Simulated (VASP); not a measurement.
# Zr2TaCS2O2 (an interface model) in VASP: single point with PBE+D3(BJ)

Aim: the single point of Zr2TaCS2O2 (an interface model) with PBE+D3(BJ).

All numbers are computed with VASP 6.6.1; they aren't measurements. Logs are shortened: lines on timing, memory, paths and dates and some standing lists are left out, and cuts for length are marked.

## 1. The cell of the first run

The cell holds layers of an interface, 8 atoms: a = 3.312 Å, b = 3.312 Å, c = 25.920 Å, α = 90.00°, β = 90.00°, γ = 120.00°.

## 2. Single point, PBE+D3(BJ)

Input file INCAR:

```
SYSTEM = Zr2TaCS2O2
PREC     = Accurate       ! precision mode
ENCUT    = 520            ! plane-wave cutoff, eV
EDIFF    = 1E-6           ! SCF threshold, eV
ISMEAR   = 0              ! smearing method
SIGMA    = 0.04           ! smearing width, eV
LREAL    = .FALSE.        ! projectors in reciprocal space
LASPH    = .TRUE.         ! aspherical terms in the spheres
NELM     = 120            ! most SCF steps
ALGO     = Normal         ! electronic algorithm
ISIF     = 2              ! what is computed and relaxed
LWAVE    = .FALSE.        ! write WAVECAR
LCHARG   = .FALSE.        ! write CHGCAR
LDIPOL   = .TRUE.       
IDIPOL   = 3            
DIPOL    = 0.5 0.5 0.520
GGA      = PE             ! functional
IVDW     = 12             ! dispersion correction
NBANDS   = 42             ! bands
GGA_COMPAT= .FALSE.      
NELMDL   = -8
```

Input file KPOINTS:

```
Automatic mesh
0
G
  12 12 1
  0 0 0
```

Input file POSCAR:

```
Zr2TaCS2O2
1.0
    3.3117447947      0.0000000000      0.0000000000
   -1.6558723973      2.8680551230      0.0000000000
    0.0000000000      0.0000000000     25.9200000000
S Ta O Zr C
2 1 2 2 1
Direct
    0.6666666667      0.3333333333      0.3041152114
    0.6666666667      0.3333333333      0.4247855422
    0.3333333333      0.6666666667      0.3645399382
    0.3333333333      0.6666666667      0.5250696307
    0.6666666667      0.3333333333      0.7017085862
    0.6666666667      0.3333333333      0.5585987852
    0.3333333333      0.6666666667      0.6664625249
    0.0000000000      0.0000000000      0.6128987934
```

Potentials or basis: VASP PAW PBE potentials, release 64 (S, Ta_pv, O, Zr_sv, C).

The run is started by

```
> cat potpaw_PBE.64/S/POTCAR potpaw_PBE.64/Ta_pv/POTCAR potpaw_PBE.64/O/POTCAR potpaw_PBE.64/Zr_sv/POTCAR potpaw_PBE.64/C/POTCAR > POTCAR
> mpirun -np 1 vasp_std > vasp.out
```

OUTCAR:

```text
SYSTEM = Zr2TaCS2O2
   PREC = Accurate
   ENCUT = 520
   EDIFF = 1E-6
   ISMEAR = 0
   LREAL = .FALSE.
   LASPH = .TRUE.
   NELM = 120
   ISIF = 2
   GGA = PE
   IVDW = 12
   NELMDL = -8
 IVDW          = 12

 ion  position               nearest neighbor table
   1  0.667  0.333  0.304-   3 2.47   3 2.47   3 2.47
   2  0.667  0.333  0.425-   3 2.47   3 2.47   3 2.47
   3  0.333  0.667  0.365-   2 2.47   2 2.47   2 2.47   1 2.47   1 2.47   1 2.47
   4  0.333  0.667  0.525-   6 2.10   6 2.10   6 2.10
   5  0.667  0.333  0.702-   7 2.12   7 2.12   7 2.12
   6  0.667  0.333  0.559-   4 2.10   4 2.10   4 2.10   8 2.37   8 2.37   8 2.37   7 3.39   7 3.39
                             7 3.39
   7  0.333  0.667  0.666-   5 2.12   5 2.12   5 2.12   8 2.36   8 2.36   8 2.36   6 3.39   6 3.39
                             6 3.39
   8  0.000  0.000  0.613-   7 2.36   7 2.36   7 2.36   6 2.37   6 2.37   6 2.37

  LATTYP: Found a hexagonal cell.
 ALAT       =     3.3117447947
 C/A-ratio  =     7.8266900401

  Lattice vectors:

 A1 = (   3.3117447947,   0.0000000000,   0.0000000000)
 A2 = (  -1.6558723973,   2.8680551230,   0.0000000000)
 A3 = (   0.0000000000,   0.0000000000,  25.9200000000)

Analysis of symmetry for initial positions (statically):
=====================================================================
 Subroutine PRICEL returns:
 Original cell was already a primitive cell.

 Routine SETGRP: Setting up the symmetry group for a
 hexagonal supercell.

 Subroutine GETGRP returns: Found  6 space group operations
 (whereof  6 operations were pure point group operations)
 out of a pool of 24 trial point group operations.

The static configuration has the point symmetry C_3v.

Analysis of symmetry for dynamics (positions and initial velocities):
=====================================================================
 Subroutine PRICEL returns:
 Original cell was already a primitive cell.

 Routine SETGRP: Setting up the symmetry group for a
 hexagonal supercell.

 Subroutine GETGRP returns: Found  6 space group operations
 (whereof  6 operations were pure point group operations)
 out of a pool of 24 trial point group operations.

The dynamic configuration has the point symmetry C_3v.

 Subroutine INISYM returns: Found  6 space group operations
[... 112 lines left out ...]
   TEBEG  =    0.0;   TEEND  =   0.0 temperature during run
   PSTRESS=    0.0 pullay stress
   NELECT =      63.0000    total number of electrons
   NUPDOWN=      -1.0000    fix difference up-down
   EMIN   =  10.00;   EMAX   =-10.00  energy-range for DOS
   EFERMI =   0.00;   METHOD = LEGACY
   ISMEAR =     0;   SIGMA  =   0.04  broadening in eV -4-tet -1-fermi 0-gaus
   EFERMI_NEDOS =   21; number of points for ismear=-14 and -15
   IALGO  =     38    algorithm
   IMIX   =      4    mixing-type and parameters
     AMIX     =   0.40;   BMIX     =  1.00
     AMIX_MAG =   1.60;   BMIX_MAG =  1.00
  volume/ion in A,a.u.               =      30.77       207.68
  Fermi-wavevector in a.u.,A,eV,Ry     =   1.039350  1.964087 14.697677  1.080249
  Thomas-Fermi vector in A             =   2.173876
   LORBIT       =      0    0 simple, 1 ext, 2 COOP (PROOUT), +10 PAW based schemes
   GGA     = PE    functional components
   LHFCALC =     F    Hartree Fock is set to
   AEXX    =    0.0000 exact exchange contribution
   IVDW    =    12    specifies the selected vdW correction
   LEPSILON=     F    determine dielectric tensor
   LRPA    =     F    only Hartree local field effects (RPA)
 non-spin polarized calculation
 Gauss-broadening in eV      SIGMA  =   0.04
  energy-cutoff  :      520.00
  volume of cell :      246.20
 maximum number of plane-waves:      6678
 NGX is ok and might be reduce to    28
   NGX = 13   NGY = 13   NGZ = 97

 dipolmoment           0.000000      0.000000      0.001110 electrons x Angstroem

 number of electron      62.9999995 magnetization

 dipolmoment           0.000000      0.000000     -0.017516 electrons x Angstroem

 Free energy of the ion-electron system (eV)
  ---------------------------------------------------
  ext. energy  EPLUGINS =         0.00000000
  ---------------------------------------------------
  free energy    TOTEN  =       -70.51743327 eV

  energy without entropy =      -70.51508087  energy(sigma->0) =      -70.51625707

 E-fermi :   0.2286     XC(G=0):  -5.8402

 val. band max:        0.2065091432   @ k =   0.2500  -0.0000   0.0000
 cond. band min:       0.2608983067   @ k =   0.3333   0.1667   0.0000
 fundamental gap:      0.0543891635
 Fermi energy:         0.2285592441

 k-point     1 :       0.0000    0.0000    0.0000
  band No.  band energies     occupation
      1     -48.3528      2.00000
      2     -48.3129      2.00000
      3     -34.2618      2.00000
      4     -34.1457      2.00000
      5     -34.1457      2.00000
      6     -26.7178      2.00000
[... 844 lines left out ...]
     41       5.1905      0.00000
     42       6.2406      0.00000

------------------------ aborting loop because EDIFF is reached ----------------------------------------

 vacuum level on the upper side and lower side of the slab       (xc-potential included)        -0.393        -0.093

 Edisp (eV)   -2.27941

 E8    (eV) :    -1.0229

  FORCE on cell =-STRESS in cart. coord.  units (eV):
  Direction    XX          YY          ZZ          XY          YZ          ZX
  --------------------------------------------------------------------------------------
  -------------------------------------------------------------------------------------
  Total      -0.72780    -0.72780     0.01501    -0.00000     0.00000    -0.00000
  in kB      -4.73634    -4.73634     0.09770    -0.00000     0.00000    -0.00000
  external pressure =       -3.12 kB  Pullay stress =        0.00 kB

 VOLUME and BASIS-vectors are now :
 -----------------------------------------------------------------------------
  energy-cutoff  :      520.00
  volume of cell :      246.20
      direct lattice vectors                 reciprocal lattice vectors
     3.311744795  0.000000000  0.000000000     0.301955634  0.174334167  0.000000000
    -1.655872397  2.868055123  0.000000000     0.000000000  0.348668333  0.000000000
     0.000000000  0.000000000 25.920000000     0.000000000  0.000000000  0.038580247

 POSITION                                       TOTAL-FORCE (eV/Angst)
 -----------------------------------------------------------------------------------
      1.65587      0.95602      7.88267        -0.000000     -0.000000     -0.008326
      1.65587      0.95602     11.01044        -0.000000     -0.000000      0.003559
     -0.00000      1.91204      9.44888         0.000000     -0.000000      0.002429
     -0.00000      1.91204     13.60980        -0.000000     -0.000000     -0.037584
      1.65587      0.95602     18.18829         0.000000      0.000000      0.024088
      1.65587      0.95602     14.47888        -0.000000     -0.000000      0.030000
     -0.00000      1.91204     17.27471         0.000000      0.000000     -0.009459
      0.00000      0.00000     15.88634         0.000000     -0.000000     -0.004706
 -----------------------------------------------------------------------------------
    total drift:                               -0.000000      0.000000     -0.001070

  FREE ENERGIE OF THE ION-ELECTRON SYSTEM (eV)
  ---------------------------------------------------
  free  energy   TOTEN  =       -72.7968459413 eV

  energy  without entropy=      -72.7944935351  energy(sigma->0) =      -72.79566974

 vacuum level on the upper side and lower side of the slab         5.631         5.931
```

OSZICAR:

```text
N       E                     dE             d eps       ncg     rms          rms(c)
DAV:   1     0.599252992146E+03    0.59925E+03   -0.31344E+04  1756   0.132E+03
DAV:   2    -0.212064353107E+02   -0.62046E+03   -0.59895E+03  1930   0.367E+02
DAV:   3    -0.781360303761E+02   -0.56930E+02   -0.56063E+02  2288   0.102E+02
[... 30 lines left out ...]
DAV:  34    -0.705174039758E+02   -0.24148E-04   -0.17452E-05  1822   0.215E-02    0.995E-03
DAV:  35    -0.705174129549E+02   -0.89791E-05   -0.34124E-06  1864   0.911E-03    0.664E-03
DAV:  36    -0.705174243018E+02   -0.11347E-04   -0.19222E-06  1508   0.550E-03    0.461E-03
DAV:  37    -0.705174287833E+02   -0.44815E-05   -0.35480E-07  1190   0.378E-03    0.244E-03
DAV:  38    -0.705174326315E+02   -0.38482E-05   -0.42641E-07  1262   0.300E-03    0.202E-03
DAV:  39    -0.705174332741E+02   -0.64258E-06   -0.12393E-07   910   0.275E-03
   1 F= -.72796846E+02 E0= -.72795670E+02  d E =-.235241E-02
```

Wall time 12 min (1 thread of Intel Xeon 8481C, shared host); peak memory 0.53 GiB.

What came out:

- Free energy: -72.7968 eV
- Largest force: 0.038 eV/Å
- Band gap on the k mesh: zero (an odd number of electrons rules out a gap without spin polarisation)
- Dispersion energy per atom: -0.285 eV

Forces on the atoms (eV/Å):
```
S    0.000  0.000 -0.008
S    0.000  0.000  0.004
Ta   0.000  0.000  0.002
O    0.000  0.000 -0.038
O    0.000  0.000  0.024
Zr   0.000  0.000  0.030
Zr   0.000  0.000 -0.009
C    0.000  0.000 -0.005
```

Caveat: spin-orbit coupling is left out, which moves the levels of the heavy elements; an odd number of electrons without spin polarisation forces a metal; a magnetic or distorted state may lie lower.

The gap in the log of VASP goes by the Fermi energy; the results here count the filled bands.